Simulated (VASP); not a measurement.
# MgGeSe2 (alpha-NaFeO2 type (invented)) (R-3m) in VASP: notebook, part 2 of 2

VASP 6.6.1. The steps go on from the part before.

## (3) Relaxation of the atoms, PBEsol (strain hydro of +0.005)

INCAR reads:

```
PREC = Accurate ; ENCUT = 520
EDIFF = 1E-7 ; ISMEAR = 0
SIGMA = 0.01 ; LREAL = False
LASPH = True ; NELM = 100
ALGO = Normal ; ISIF = 2
LWAVE = False ; LCHARG = False
GGA = PS ; IBRION = 2
NSW = 50 ; EDIFFG = -0.002
```

KPOINTS reads:

```
Automatic mesh
0
Gamma
  6 6 6
```

POSCAR reads:

```
MgGeSe2
1.0
    1.9728460749      1.1390233832      6.3998972474
   -1.9728460749      1.1390233832      6.3998972474
    0.0000000000     -2.2780462541      6.3998973386
Mg Ge Se
1 1 2
Direct
    1.0000000000      0.0000000000      0.0000000000
    0.5000000000      0.5000000000      0.5000000000
    0.2524865715      0.2524865715      0.2524865715
    0.7475134285      0.7475134285      0.7475134285
```

Potentials or basis: VASP PAW PBE potentials, release 64 (Mg, Ge_d, Se).

The run is started by

```bash
cat potpaw_PBE.64/Mg/POTCAR potpaw_PBE.64/Ge_d/POTCAR potpaw_PBE.64/Se/POTCAR > POTCAR
mpirun -np 1 vasp_std > vasp.out
```

OUTCAR:

```text
PREC = Accurate
   ENCUT = 520
   EDIFF = 1E-7
   ISMEAR = 0
   LREAL = False
   LASPH = True
   NELM = 100
   ISIF = 2
   GGA = PS
   IBRION = 2
   NSW = 50
   EDIFFG = -0.002

 ion  position               nearest neighbor table
   1  0.000  0.000  0.000-   4 2.76   4 2.76   3 2.76   3 2.76   4 2.76   3 2.76
   2  0.500  0.500  0.500-   3 2.81   3 2.81   4 2.81   4 2.81   3 2.81   4 2.81
   3  0.252  0.252  0.252-   1 2.76   1 2.76   1 2.76   2 2.81   2 2.81   2 2.81
   4  0.748  0.748  0.748-   1 2.76   1 2.76   1 2.76   2 2.81   2 2.81   2 2.81

  LATTYP: Found a trigonal (rhomboedric) cell.
 ALAT       =     6.7932452245
 COS(alpha) =     0.8313206901

  Lattice vectors:

 A1 = (   1.9728460749,   1.1390233832,   6.3998972474)
 A2 = (  -1.9728460749,   1.1390233832,   6.3998972474)
 A3 = (   0.0000000000,  -2.2780462541,   6.3998973386)

Analysis of symmetry for initial positions (statically):
=====================================================================
 Subroutine PRICEL returns:
 Original cell was already a primitive cell.

 Routine SETGRP: Setting up the symmetry group for a
 trigonal (rhombohedral) supercell.

 Subroutine GETGRP returns: Found 12 space group operations
[... 174 lines left out ...]

  FORCE on cell =-STRESS in cart. coord.  units (eV):
  Direction    XX          YY          ZZ          XY          YZ          ZX
  --------------------------------------------------------------------------------------
  -------------------------------------------------------------------------------------
  Total       -0.4947387     -0.4947387     -0.5097210      0.0000000     -0.0000000      0.0000000
  in kB       -9.1862105     -9.1862105     -9.4644002      0.0000000     -0.0000000      0.0000000
  external PRESSURE =      -9.2789404 kB  Pullay stress =       0.0000000 kB
[... 63 lines left out ...]
--------------------------------------- Ionic step        3  -------------------------------------------

 number of electron      27.9999995 magnetization

 Free energy of the ion-electron system (eV)
  ---------------------------------------------------
  ext. energy  EPLUGINS =         0.00000000
  ---------------------------------------------------
  free energy    TOTEN  =       -17.18396258 eV

  energy without entropy =      -17.18396258  energy(sigma->0) =      -17.18396258

 E-fermi :   4.4088     XC(G=0):  -9.9059

 val. band max:        4.3609544102   @ k =   0.5000   0.5000   0.5000
 cond. band min:       5.0975541526   @ k =   0.5000   0.0000  -0.0000
 fundamental gap:      0.7365997423
 Fermi energy:         4.4087941578

 k-point     1 :       0.0000    0.0000    0.0000
  band No.  band energies     occupation
      1     -20.5034      2.00000
      2     -20.5034      2.00000
      3     -20.5026      2.00000
      4     -20.4974      2.00000
      5     -20.4974      2.00000
      6      -9.8910      2.00000
[... 481 lines left out ...]
      5     -20.4932      2.00000
      6      -8.5223      2.00000
[... 10 lines left out ...]
     17       7.6194      0.00000
     18       8.4013      0.00000

 [... further k-points ...]
[... 5 lines left out ...]
  --------------------------------------------------------------------------------------
  -------------------------------------------------------------------------------------
  Total       -0.4991123     -0.4991123     -0.5141204      0.0000000     -0.0000000      0.0000000
  in kB       -9.2674201     -9.2674201     -9.5460877      0.0000000     -0.0000000      0.0000000
  external PRESSURE =      -9.3603093 kB  Pullay stress =       0.0000000 kB
[... 19 lines left out ...]
  FREE ENERGIE OF THE ION-ELECTRON SYSTEM (eV)
  ---------------------------------------------------
  free  energy   TOTEN  =       -17.1839625752 eV

  energy  without entropy=      -17.1839625752  energy(sigma->0) =      -17.18396258

 reached required accuracy - stopping structural energy minimisation
```

OSZICAR:

```text
N       E                     dE             d eps       ncg     rms          rms(c)
DAV:   1     0.205448236572E+03    0.20545E+03   -0.13486E+04  1238   0.247E+03
DAV:   2     0.130371271016E+02   -0.19241E+03   -0.18587E+03  1238   0.525E+02
DAV:   3    -0.163168647301E+02   -0.29354E+02   -0.28569E+02  1448   0.139E+02
DAV:   4    -0.175647952049E+02   -0.12479E+01   -0.12438E+01  1412   0.291E+01
[... 17 lines left out ...]
DAV:   1    -0.171839098309E+02   -0.58875E-05   -0.14290E-02  1168   0.532E-01    0.356E-02
DAV:   2    -0.171839642968E+02   -0.54466E-04   -0.71952E-04  1332   0.139E-01    0.126E-02
DAV:   3    -0.171839627234E+02    0.15734E-05   -0.12523E-05  1378   0.231E-02    0.954E-03
DAV:   4    -0.171839625696E+02    0.15377E-06   -0.18876E-06  1302   0.856E-03    0.400E-03
DAV:   5    -0.171839625752E+02   -0.55784E-08   -0.17798E-07   922   0.289E-03
   3 F= -.17183963E+02 E0= -.17183963E+02  d E =-.136182E-03
```

Run time: 5 min. Hardware: 1 thread of Intel Xeon Platinum 8375C at 2.90GHz (Ice Lake), shared host; peak memory 0.42 GiB.

Results:

| Item | Value |
| --- | --- |
| Free energy | -17.1840 eV |
| Energy gained by relaxing | 0.0 meV/atom |
| Ionic steps | 3 |
| Pressure after relaxing | -0.9 GPa |
| Band gap on the k mesh | 0.74 eV (least direct gap 0.94 eV) |

The path:
```
step  energy change (eV)  largest force (eV/Å)  pressure (GPa)
   1              0.0000                0.0312           -0.93
   2             -0.0001                0.0203           -0.93
   3             -0.0001                0.0004           -0.94
```

Final structure:
```
CELL_PARAMETERS angstrom
1.97285 1.13902 6.39990
-1.97285 1.13902 6.39990
0.00000 -2.27805 6.39990
ATOMIC_POSITIONS crystal
Mg 0.00000 0.00000 0.00000
Ge 0.50000 0.50000 0.50000
Se 0.25271 0.25271 0.25271
Se 0.74729 0.74729 0.74729
```

Levels at points of the mesh, in eV from the valence-band top:
```tsv
k point	band 11	band 12	band 13	band 14	band 15	band 16	band 17	band 18
(0.00, 0.00, 0.00)	-1.70	-1.63	-1.59	-1.59	1.28	2.08	2.08	4.33
(0.50, 0.00, 0.00)	-3.64	-3.01	-2.40	-1.51	0.74	3.39	3.83	4.59
(0.50, 0.50, 0.00)	-3.39	-3.33	-1.66	-1.64	1.30	2.30	2.48	2.94
(0.50, 0.50, 0.50)	-1.88	-1.41	-1.41	0.00	0.94	2.28	2.28	4.22
```

Caveat: the cell differs from its parent crystal (strain hydro of +0.005); semilocal functionals underestimate gaps, and a narrow one can read as zero; the PAW data sets were made with another functional, which shifts forces and pressure a little. A k mesh can miss the band edges.
